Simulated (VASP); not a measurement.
# LaP (F-43m) in VASP: notebook, part 2 of 2

VASP 6.6.1.

**4. Single point, r2SCAN (37.93 Å³/atom)**

This run uses another cell than the first one, of 37.93 Å³/atom.

Input file POSCAR:

```
LaP
1.0
    0.0000000000      3.3600386475      3.3600386475
    3.3600386475      0.0000000000      3.3600386475
    3.3600386475      3.3600386475      0.0000000000
La P
1 1
Direct
    0.0000000000      0.0000000000      0.0000000000
    0.2500000000      0.2500000000      0.2500000000
```

Input file INCAR.step1:

```
SYSTEM = LaP
PREC     = Accurate       ! precision mode
ENCUT    = 550            ! plane-wave cutoff, eV
ISMEAR   = 0              ! smearing method
SIGMA    = 0.05           ! smearing width, eV
LREAL    = .FALSE.        ! projectors in reciprocal space
LASPH    = .TRUE.         ! aspherical terms in the spheres
NELM     = 200            ! most SCF steps
NBANDS   = 15             ! bands
GGA      = PE             ! functional
ALGO     = Normal         ! electronic algorithm
EDIFF    = 1E-5           ! SCF threshold, eV
LWAVE    = .TRUE.         ! write WAVECAR
LCHARG   = .FALSE.        ! write CHGCAR
GGA_COMPAT= .FALSE.      
LMAXMIX  = 6              ! l up to which the mixer works
```

Input file INCAR.step2:

```
SYSTEM = LaP
PREC     = Accurate       ! precision mode
ENCUT    = 550            ! plane-wave cutoff, eV
EDIFF    = 1E-6           ! SCF threshold, eV
ISMEAR   = 0              ! smearing method
SIGMA    = 0.05           ! smearing width, eV
LREAL    = .FALSE.        ! projectors in reciprocal space
LASPH    = .TRUE.         ! aspherical terms in the spheres
NELM     = 200            ! most SCF steps
ALGO     = Normal         ! electronic algorithm
ISIF     = 2              ! what is computed and relaxed
LWAVE    = .FALSE.        ! write WAVECAR
LCHARG   = .FALSE.        ! write CHGCAR
METAGGA  = R2SCAN         ! meta-GGA
LMIXTAU  = .TRUE.       
NBANDS   = 15             ! bands
ISTART   = 1            
GGA_COMPAT= .FALSE.      
LMAXMIX  = 6              ! l up to which the mixer works
```

Input file KPOINTS:

```
regular mesh
0
G
  6 6 6
  0 0 0
```

Potentials or basis: VASP PAW PBE potentials, release 64 (La, P).

On the command line:

```
$ cat potpaw_PBE.64/La/POTCAR potpaw_PBE.64/P/POTCAR > POTCAR
$ cp INCAR.step1 INCAR
$ mpirun -np 1 vasp_std > vasp.out
$ cp INCAR.step2 INCAR
$ mpirun -np 1 vasp_std > vasp.out
```

OUTCAR:

```text
SYSTEM = LaP
   PREC = Accurate
   ENCUT = 550
   EDIFF = 1E-6
   ISMEAR = 0
   LREAL = .FALSE.
   LASPH = .TRUE.
   NELM = 200
   ISIF = 2
   METAGGA = R2SCAN
   ISTART = 1

 ion  position               nearest neighbor table
   1  0.000  0.000  0.000-   2 2.91   2 2.91   2 2.91   2 2.91
   2  0.250  0.250  0.250-   1 2.91   1 2.91   1 2.91   1 2.91

  LATTYP: Found a face centered cubic cell.
 ALAT       =     6.7200772950

  Lattice vectors:

 A1 = (   0.0000000000,   3.3600386475,   3.3600386475)
 A2 = (   3.3600386475,   0.0000000000,   3.3600386475)
 A3 = (   3.3600386475,   3.3600386475,   0.0000000000)

Analysis of symmetry for initial positions (statically):
=====================================================================
 Subroutine PRICEL returns:
 Original cell was already a primitive cell.

 Routine SETGRP: Setting up the symmetry group for a
 face centered cubic supercell.

 Subroutine GETGRP returns: Found 24 space group operations
 (whereof 24 operations were pure point group operations)
 out of a pool of 48 trial point group operations.

The static configuration has the point symmetry T_d .

Analysis of symmetry for dynamics (positions and initial velocities):
=====================================================================
 Subroutine PRICEL returns:
 Original cell was already a primitive cell.

 Routine SETGRP: Setting up the symmetry group for a
 face centered cubic supercell.

 Subroutine GETGRP returns: Found 24 space group operations
 (whereof 24 operations were pure point group operations)
 out of a pool of 48 trial point group operations.

The dynamic configuration has the point symmetry T_d .

 Subroutine INISYM returns: Found 24 space group operations
 (whereof 24 operations are pure point group operations),
 and found     1 'primitive' translations

----------------------------------------------------------------------------------------

                                     Primitive cell

  volume of cell :      75.8687

  direct lattice vectors                    reciprocal lattice vectors
     0.000000000  3.360038648  3.360038648    -0.148807812  0.148807812  0.148807812
     3.360038648  0.000000000  3.360038648     0.148807812 -0.148807812  0.148807812
     3.360038648  3.360038648  0.000000000     0.148807812  0.148807812 -0.148807812

  length of vectors
     4.751812225  4.751812225  4.751812225     0.257742691  0.257742691  0.257742691

  position of ions in fractional coordinates (direct lattice)
     0.000000000  0.000000000  0.000000000
     0.250000000  0.250000000  0.250000000

  ion indices of the primitive-cell ions
   primitive index   ion index
                 1           1
                 2           2

----------------------------------------------------------------------------------------

 KPOINTS: regular mesh

Automatic generation of k-mesh.
 Grid dimensions read from file:
 generate k-points for:    6    6    6

 Generating k-lattice:

  Cartesian coordinates                     Fractional coordinates (reciprocal lattice)
    -0.024801302  0.024801302  0.024801302     0.166666667  0.000000000  0.000000000
[... 30 lines left out ...]
 -0.333333  0.333333  0.166667     24.000000
 -0.333333  0.500000  0.166667     12.000000
   k-points           NKPTS =     16   k-points in BZ     NKDIM =     16   number of bands    NBANDS=     15
   number of dos      NEDOS =    301   number of ions     NIONS =      2
   total plane-waves  NPLWV =  46656
   dimension x,y,z NGX =    36 NGY =   36 NGZ =   36
   dimension x,y,z NGXF=    72 NGYF=   72 NGZF=   72
   ions per type =               1   1
   NGX,Y,Z   is equivalent  to a cutoff of  12.59, 12.59, 12.59 a.u.
   NGXF,Y,Z  is equivalent  to a cutoff of  25.19, 25.19, 25.19 a.u.
 SYSTEM =  LaP
   PREC   = accura    normal or accurate (medium, high low for compatibility)
   ISTART =      1    job   : 0-new  1-cont  2-samecut
   ICHARG =      0    charge: 1-file 2-atom 10-const
   ISPIN  =      1    spin polarized calculation?
   LNONCOLLINEAR =      F non collinear calculations
   LSORBIT =      F    spin-orbit coupling
   LASPH  =      T    aspherical Exc in radial PAW
   ENCUT  =  550.0 eV  40.42 Ry    6.36 a.u.   9.09  9.09  9.09*2*pi/ulx,y,z
   NELM   =    200;   NELMIN=  2; NELMDL=  0     # of ELM steps
   EDIFF  = 0.1E-05   stopping-criterion for ELM
   LREAL  =      F    real-space projection
   EDIFFG = 0.1E-04   stopping-criterion for IOM
   NSW    =      0    number of steps for IOM
   IBRION =     -1    ionic relax: 0-MD 1-quasi-New 2-CG
   NFREE  =      0    steps in history (QN), initial steepest desc. (CG)
   ISIF   =      2    stress and relaxation
   ISYM   =      2    0-nonsym 1-usesym 2-fastsym
   POTIM  = 0.5000    time-step for ionic-motion
   TEBEG  =    0.0;   TEEND  =   0.0 temperature during run
   PSTRESS=    0.0 pullay stress
   NELECT =      16.0000    total number of electrons
   NUPDOWN=      -1.0000    fix difference up-down
   EMIN   =  10.00;   EMAX   =-10.00  energy-range for DOS
   EFERMI =   0.00;   METHOD = LEGACY
   ISMEAR =     0;   SIGMA  =   0.05  broadening in eV -4-tet -1-fermi 0-gaus
   EFERMI_NEDOS =   21; number of points for ismear=-14 and -15
   IALGO  =     38    algorithm
   IMIX   =      4    mixing-type and parameters
     AMIX     =   0.40;   BMIX     =  1.00
     AMIX_MAG =   1.60;   BMIX_MAG =  1.00
  volume/ion in A,a.u.               =      37.93       255.99
  Fermi-wavevector in a.u.,A,eV,Ry     =   0.974452  1.841448 12.919509  0.949557
  Thomas-Fermi vector in A             =   2.104913
   LORBIT       =      0    0 simple, 1 ext, 2 COOP (PROOUT), +10 PAW based schemes
   METAGGA = R2SCAN    functional components
   LHFCALC =     F    Hartree Fock is set to
   AEXX    =    0.0000 exact exchange contribution
   IVDW    =     0    specifies the selected vdW correction
   LEPSILON=     F    determine dielectric tensor
   LRPA    =     F    only Hartree local field effects (RPA)
 non-spin polarized calculation
 Gauss-broadening in eV      SIGMA  =   0.05
  energy-cutoff  :      550.00
  volume of cell :       75.87
 maximum number of plane-waves:      2252
   NGX = 19   NGY = 19   NGZ = 19

 number of electron      16.0000000 magnetization

 Free energy of the ion-electron system (eV)
  ---------------------------------------------------
  ext. energy  EPLUGINS =         0.00000000
  ---------------------------------------------------
  free energy    TOTEN  =       -41.37301842 eV

  energy without entropy =      -41.37301842  energy(sigma->0) =      -41.37301842

 E-fermi :   3.5529     XC(G=0):  -8.4890

 val. band max:        3.2998870153   @ k =  -0.3333   0.5000   0.1667
 cond. band min:       5.0909260018   @ k =  -0.3333   0.5000   0.1667
 fundamental gap:      1.7910389865
 Fermi energy:         3.5528945133

 k-point     1 :       0.0000    0.0000    0.0000
  band No.  band energies     occupation
      1     -29.6953      2.00000
      2     -12.9010      2.00000
      3     -12.9010      2.00000
      4     -12.9010      2.00000
      5      -5.3479      2.00000
      6       2.1350      2.00000
      7       2.1350      2.00000
      8       2.1350      2.00000
      9       5.4329      0.00000
     10       6.5497      0.00000
     11       6.5497      0.00000
     12       6.5497      0.00000
     13       6.6949      0.00000
     14       6.7216      0.00000
[... 257 lines left out ...]
      2     -13.1596      2.00000
      3     -13.0105      2.00000
      4     -12.9834      2.00000
      5      -4.6437      2.00000
      6       1.8947      2.00000
      7       2.7874      2.00000
      8       3.2999      2.00000
      9       5.0909      0.00000
     10       6.2030      0.00000
     11       6.4531      0.00000
     12       6.5454      0.00000
     13       6.6121      0.00000
     14       6.7204      0.00000
     15       6.7961      0.00000

------------------------ aborting loop because EDIFF is reached ----------------------------------------

  FORCE on cell =-STRESS in cart. coord.  units (eV):
  Direction    XX          YY          ZZ          XY          YZ          ZX
  --------------------------------------------------------------------------------------
  -------------------------------------------------------------------------------------
  Total       -0.8853910     -0.8853910     -0.8853910      0.0000000     -0.0000000      0.0000000
  in kB      -18.6974718    -18.6974718    -18.6974718      0.0000000     -0.0000000      0.0000000
  external PRESSURE =     -18.6974718 kB  Pullay stress =       0.0000000 kB

 VOLUME and BASIS-vectors are now :
 -----------------------------------------------------------------------------
  energy-cutoff  :      550.00
  volume of cell :       75.87
      direct lattice vectors                 reciprocal lattice vectors
     0.000000000  3.360038648  3.360038648    -0.148807812  0.148807812  0.148807812
     3.360038648  0.000000000  3.360038648     0.148807812 -0.148807812  0.148807812
     3.360038648  3.360038648  0.000000000     0.148807812  0.148807812 -0.148807812

 POSITION                                       TOTAL-FORCE (eV/Angst)
 -----------------------------------------------------------------------------------
      0.00000      0.00000      0.00000        -0.000000     -0.000000     -0.000000
      1.68002      1.68002      1.68002         0.000000      0.000000      0.000000
 -----------------------------------------------------------------------------------
    total drift:                               -0.000000     -0.000000      0.000000

  FREE ENERGIE OF THE ION-ELECTRON SYSTEM (eV)
  ---------------------------------------------------
  free  energy   TOTEN  =       -41.3730184187 eV

  energy  without entropy=      -41.3730184187  energy(sigma->0) =      -41.37301842
```

Wall time 2.7 min (1 thread of Intel Xeon 8259CL, shared host); peak memory 0.23 GiB.

What came out:

| Quantity | Value |
| --- | --- |
| Free energy | -41.3730 eV |
| Pressure | -1.9 GPa |
| Band gap on the k mesh | 1.79 eV |

Caveat: the PAW data sets were made with another functional, which shifts forces and pressure a little; spin-orbit coupling is left out, which moves the levels of the heavy elements. A k mesh can miss the band edges.

**5. Single point, r2SCAN (39.03 Å³/atom)**

This run uses another cell than the first one, of 39.03 Å³/atom.

Input file POSCAR:

```
LaP
1.0
    0.0000000000      3.3920409416      3.3920409416
    3.3920409416      0.0000000000      3.3920409416
    3.3920409416      3.3920409416      0.0000000000
La P
1 1
Direct
    0.0000000000      0.0000000000      0.0000000000
    0.2500000000      0.2500000000      0.2500000000
```

Input file INCAR.step1:

```
PREC = Accurate
ENCUT = 550
ISMEAR = 0
SIGMA = 0.05
LREAL = F
LASPH = T
NELM = 200
NBANDS = 15
GGA = PE
ALGO = Normal
EDIFF = 1E-5
LWAVE = T
LCHARG = F
GGA_COMPAT = F
LMAXMIX = 6
```

Input file INCAR.step2:

```
PREC = Accurate
ENCUT = 550
EDIFF = 1E-6
ISMEAR = 0
SIGMA = 0.05
LREAL = F
LASPH = T
NELM = 200
ALGO = Normal
ISIF = 2
LWAVE = F
LCHARG = F
METAGGA = R2SCAN
LMIXTAU = T
NBANDS = 15
ISTART = 1
GGA_COMPAT = F
LMAXMIX = 6
```

Input file KPOINTS:

```
regular mesh
0
Gamma
  6 6 6
```

On the command line:

```
$ cat potpaw_PBE.64/La/POTCAR potpaw_PBE.64/P/POTCAR > POTCAR
$ cp INCAR.step1 INCAR
$ mpirun -np 1 vasp_std > vasp.out
$ cp INCAR.step2 INCAR
$ mpirun -np 1 vasp_std > vasp.out
```

Run time: 3.3 min. Hardware: 1 thread of Intel Xeon 8259CL, shared host; peak memory 0.27 GiB.

It converged, with:

* Free energy: -41.3398 eV
* Pressure: -3.0 GPa
* Band gap on the k mesh: 1.81 eV

Levels at points of the mesh, in eV from the valence-band top:
```tsv
k point	band 4	band 5	band 6	band 7	band 8	band 9	band 10	band 11	band 12	band 13
(0.00, 0.00, 0.00)	-16.28	-8.59	-1.10	-1.10	-1.10	2.10	3.16	3.16	3.16	3.33
(0.50, 0.00, 0.00)	-16.31	-8.10	-1.04	-0.73	-0.73	2.77	3.01	3.02	3.02	3.28
(0.50, 0.50, 0.00)	-16.35	-7.94	-1.71	-0.01	-0.01	1.87	2.90	3.10	3.18	3.18
```

Caveat: the PAW data sets were made with another functional, which shifts forces and pressure a little; spin-orbit coupling is left out, which moves the levels of the heavy elements. A k mesh can miss the band edges.

**6. Summary**

```tsv
cell	gap on the mesh (eV)	pressure (GPa)
a = 4.690 Å, angles 60.0°, 2 atoms	1.77	-0.1
a = 4.721 Å, angles 60.0°, 2 atoms	1.78	-1.0
a = 4.752 Å, angles 60.0°, 2 atoms	1.79	-1.9
a = 4.797 Å, angles 60.0°, 2 atoms	1.81	-3.0
```

Alike in all rows: task single point; level r2SCAN; potentials or basis VASP PAW PBE potentials, release 64 (La, P); no spin polarisation; k mesh 6 × 6 × 6; cutoff (eV) 550; smearing gaussian 0.05 eV.

Caveats: the PAW data sets were made with another functional, which shifts forces and pressure a little; spin-orbit coupling is left out, which moves the levels of the heavy elements.

Total energies depend on the potentials used, so only differences within one code and one set of settings carry meaning.
